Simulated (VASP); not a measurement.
Output of a VASP run:

### OUTCAR
```
 ion  position               nearest neighbor table
   1  0.000  0.000  0.000-
  LATTYP: Found a body centered cubic cell.
 ALAT       =     4.1850131490
 Subroutine PRICEL returns:
 Original cell was already a primitive cell.
 Subroutine GETGRP returns: Found 48 space group operations
The static configuration has the point symmetry O_h .
The dynamic configuration has the point symmetry O_h .
 Subroutine INISYM returns: Found 48 space group operations
 Subroutine IBZKPT returns following result:
 Found     72 irreducible k-points:

 Following reciprocal coordinates:
            Coordinates               Weight
  0.000000  0.000000  0.000000      1.000000
  0.083333  0.000000  0.000000     12.000000
  0.166667  0.000000  0.000000     12.000000
  0.250000  0.000000  0.000000     12.000000
  0.333333  0.000000  0.000000     12.000000
  0.416667  0.000000  0.000000     12.000000
  0.500000  0.000000  0.000000      6.000000
  0.083333  0.083333  0.000000     24.000000
  0.166667  0.083333  0.000000     48.000000
  0.250000  0.083333 -0.000000     48.000000
  0.333333  0.083333 -0.000000     48.000000
  0.416667  0.083333  0.000000     48.000000
  0.166667  0.166667  0.000000     24.000000
  0.250000  0.166667 -0.000000     48.000000
  0.333333  0.166667 -0.000000     48.000000
  0.416667  0.166667  0.000000     24.000000
  0.250000  0.250000  0.000000     24.000000
  0.333333  0.250000  0.000000     48.000000
  0.333333  0.333333  0.000000      8.000000
  0.083333  0.083333  0.083333      8.000000
  0.166667  0.083333  0.083333     24.000000
  0.250000  0.083333  0.083333     24.000000
  0.333333  0.083333  0.083333     24.000000
  0.416667  0.083333  0.083333     12.000000
 -0.083333  0.083333  0.083333      6.000000
  0.166667  0.166667  0.083333     24.000000
  0.250000  0.166667  0.083333     48.000000
  0.333333  0.166667  0.083333     48.000000
 -0.166667  0.166667  0.083333     24.000000
  0.250000  0.250000  0.083333     24.000000
  0.333333  0.250000  0.083333     24.000000
 -0.250000  0.250000  0.083333     24.000000
 -0.166667  0.250000  0.083333     24.000000
 -0.333333  0.333333  0.083333     24.000000
 -0.250000  0.333333  0.083333     48.000000
 -0.416667  0.416667  0.083333     24.000000
 -0.333333  0.416667  0.083333     48.000000
 -0.250000  0.416667  0.083333     24.000000
  0.500000  0.500000  0.083333     12.000000
 -0.416667  0.500000  0.083333     48.000000
   k-points           NKPTS =     72   k-points in BZ     NKDIM =     72   number of bands    NBANDS=      7
   number of dos      NEDOS =    301   number of ions     NIONS =      1
   total plane-waves  NPLWV =  21952
   dimension x,y,z NGX =    28 NGY =   28 NGZ =   28
   dimension x,y,z NGXF=    56 NGYF=   56 NGZF=   56
   ions per type =               1
   PREC   = accura    normal or accurate (medium, high low for compatibility)
   ISTART =      0    job   : 0-new  1-cont  2-samecut
   ICHARG =      2    charge: 1-file 2-atom 10-const
   ISPIN  =      1    spin polarized calculation?
   LNONCOLLINEAR =      F non collinear calculations
   LSORBIT =      F    spin-orbit coupling
   INIWAV =      1    electr: 0-lowe 1-rand  2-diag
   ENCUT  =  500.0 eV  36.75 Ry    6.06 a.u.   6.61  6.61  6.61*2*pi/ulx,y,z
   NELM   =    100;   NELMIN=  2; NELMDL= -5     # of ELM steps
   EDIFF  = 0.1E-05   stopping-criterion for ELM
   LREAL  =      F    real-space projection
   NLSPLINE    = F    spline interpolate recip. space projectors
   LMAXMIX     =    2 max onsite mixed and CHGCAR
   VOSKOWN=      0    Vosko Wilk Nusair interpolation
   EDIFFG = -.2E-01   stopping-criterion for IOM
   NSW    =     40    number of steps for IOM
   NBLOCK =      1;   KBLOCK =     40    inner block; outer block
   IBRION =      2    ionic relax: 0-MD 1-quasi-New 2-CG
   NFREE  =      1    steps in history (QN), initial steepest desc. (CG)
...
```

File OSZICAR:
```
...
DAV:   6    -0.130847035987E+01    0.41657E-03   -0.54963E-04  1204   0.374E-01    0.138E-01
DAV:   7    -0.130818573733E+01    0.28462E-03   -0.11156E-03  1113   0.449E-01    0.160E-02
DAV:   8    -0.130817854666E+01    0.71907E-05   -0.48540E-05  1267   0.157E-01    0.218E-03
DAV:   9    -0.130817872216E+01   -0.17549E-06   -0.17445E-07   623   0.586E-03
   1 F= -.16445822E+00 E0= -.16419838E+00  d E =-.164458E+00
       N       E                     dE             d eps       ncg     rms          rms(c)
DAV:   1    -0.244523093893E+01   -0.11371E+01   -0.32115E+01  1008   0.114E+02    0.766E+00
DAV:   2    -0.155500226021E+01    0.89023E+00   -0.13562E+00  1008   0.259E+01    0.375E+00
DAV:   3    -0.129712053809E+01    0.25788E+00   -0.40559E-01  1022   0.136E+01    0.562E-01
DAV:   4    -0.127725854073E+01    0.19862E-01   -0.67107E-03  1057   0.200E+00    0.357E-02
DAV:   5    -0.127671565428E+01    0.54289E-03   -0.19391E-03  1050   0.103E+00    0.166E-02
DAV:   6    -0.127670045770E+01    0.15197E-04   -0.40619E-05  1127   0.124E-01    0.263E-03
DAV:   7    -0.127669888774E+01    0.15700E-05   -0.49828E-06  1036   0.486E-02    0.575E-04
DAV:   8    -0.127669885315E+01    0.34591E-07   -0.27358E-08   539   0.358E-03
   2 F= -.31100397E+00 E0= -.31076603E+00  d E =-.146546E+00
       N       E                     dE             d eps       ncg     rms          rms(c)
DAV:   1    -0.186558865614E+01   -0.58889E+00   -0.18866E+01  1008   0.917E+01    0.571E+00
DAV:   2    -0.136801415033E+01    0.49757E+00   -0.71925E-01  1008   0.192E+01    0.281E+00
DAV:   3    -0.121935306817E+01    0.14866E+00   -0.24141E-01  1008   0.106E+01    0.388E-01
DAV:   4    -0.120828678366E+01    0.11066E-01   -0.49434E-03  1050   0.174E+00    0.229E-02
DAV:   5    -0.120802949931E+01    0.25728E-03   -0.71914E-04  1085   0.641E-01    0.103E-02
DAV:   6    -0.120802507171E+01    0.44276E-05   -0.79055E-06  1351   0.472E-02    0.113E-03
DAV:   7    -0.120802473101E+01    0.34070E-06   -0.94486E-07   546   0.218E-02
   3 F= -.35806663E+00 E0= -.35784341E+00  d E =-.193608E+00
       N       E                     dE             d eps       ncg     rms          rms(c)
DAV:   1    -0.124344005910E+01   -0.35415E-01   -0.21204E+00  1008   0.330E+01    0.180E+00
DAV:   2    -0.119298169926E+01    0.50458E-01   -0.65461E-02  1008   0.580E+00    0.903E-01
DAV:   3    -0.117704629863E+01    0.15935E-01   -0.27818E-02  1008   0.361E+00    0.102E-01
DAV:   4    -0.117592750874E+01    0.11188E-02   -0.85621E-04  1036   0.720E-01    0.654E-03
DAV:   5    -0.117591427327E+01    0.13235E-04   -0.15354E-05  1218   0.944E-02    0.270E-03
DAV:   6    -0.117591302444E+01    0.12488E-05   -0.92691E-07   511   0.247E-02    0.142E-04
DAV:   7    -0.117591303977E+01   -0.15323E-07   -0.70038E-08   504   0.425E-03
   4 F= -.36042888E+00 E0= -.36020953E+00  d E =-.195971E+00
       N       E                     dE             d eps       ncg     rms          rms(c)
DAV:   1    -0.118382140570E+01   -0.79084E-02   -0.65678E-02  1008   0.602E+00    0.307E-01
DAV:   2    -0.118234467876E+01    0.14767E-02   -0.18080E-03  1008   0.963E-01    0.155E-01
DAV:   3    -0.118186648772E+01    0.47819E-03   -0.86673E-04  1008   0.635E-01    0.154E-02
DAV:   4    -0.118183316944E+01    0.33318E-04   -0.33334E-05  1015   0.141E-01    0.142E-03
DAV:   5    -0.118183292840E+01    0.24104E-06   -0.10545E-07   504   0.657E-03
   5 F= -.36049486E+00 E0= -.36027488E+00  d E =-.196037E+00
```

**OUTCAR**
```
------------------------ aborting loop because EDIFF is reached ----------------------------------------
  FORCE on cell =-STRESS in cart. coord.  units (eV):
  Direction    XX          YY          ZZ          XY          YZ          ZX
  --------------------------------------------------------------------------------------
  Total        0.8068175      0.8068175      0.8068175      0.0000000      0.0000000     -0.0000000
  in kB       49.1160412     49.1160412     49.1160412      0.0000000      0.0000000     -0.0000000
  external PRESSURE =      -0.8839588 kB  Pullay stress =      50.0000000 kB
  volume of cell :       26.32
      direct lattice vectors                 reciprocal lattice vectors
    -1.873847225  1.873847225  1.873847225     0.000000000  0.266830718  0.266830718
     1.873847225 -1.873847225  1.873847225     0.266830718  0.000000000  0.266830718
     1.873847225  1.873847225 -1.873847225     0.266830718  0.266830718  0.000000000
 POSITION                                       TOTAL-FORCE (eV/Angst)
 -----------------------------------------------------------------------------------
      0.00000      0.00000      0.00000        -0.000000      0.000000      0.000000
 -----------------------------------------------------------------------------------
    total drift:                                0.000000      0.000000      0.000000
  FREE ENERGIE OF THE ION-ELECTRON SYSTEM (eV)
  ---------------------------------------------------
  free  energy   TOTEN  =        -1.1818329284 eV

  energy  without entropy=       -1.1811729903  energy(sigma->0) =       -1.18161295
  enthalpy is  TOTEN    =        -0.3604948585 eV   P V=        0.8213380699

 reached required accuracy - stopping structural energy minimisation
```
(Selected blocks of OUTCAR.)

### POSCAR
```
Na
1
   -2.0925065745     2.0925065745     2.0925065745
    2.0925065745    -2.0925065745     2.0925065745
    2.0925065745     2.0925065745    -2.0925065745
Na
1
Direct
  0.0000000000   0.0000000000   0.0000000000
```

Reconstruct the remaining input files.

One answer among several that fit: the input of the run itself, PBE GGA, plane waves, VASP's PBE PAW potentials (set 64).

### KPOINTS
```
Regular mesh
0
gamma
12 12 12
0 0 0
```

### INCAR
```
SYSTEM=Na
PREC=Accurate; ENCUT=500; LREAL=.FALSE.
LASPH=.TRUE.
EDIFF=1E-6; NELM=100; ALGO=Normal
ISMEAR=1; SIGMA=0.1
GGA=PE
IBRION=2; NSW=40; ISIF=3
EDIFFG=-0.02; PSTRESS=50
LWAVE=.FALSE.; LCHARG=.FALSE.
```

POTCAR, in this order: Na_pv (PBE.64 set). Program: vasp_std.

Energy and stress use the plane-wave basis of the starting cell.

The compound is Na in the bcc structure. This run relaxes it under an external pressure of 5 GPa. Symmetry was kept, so distortions that lower it aren't found.
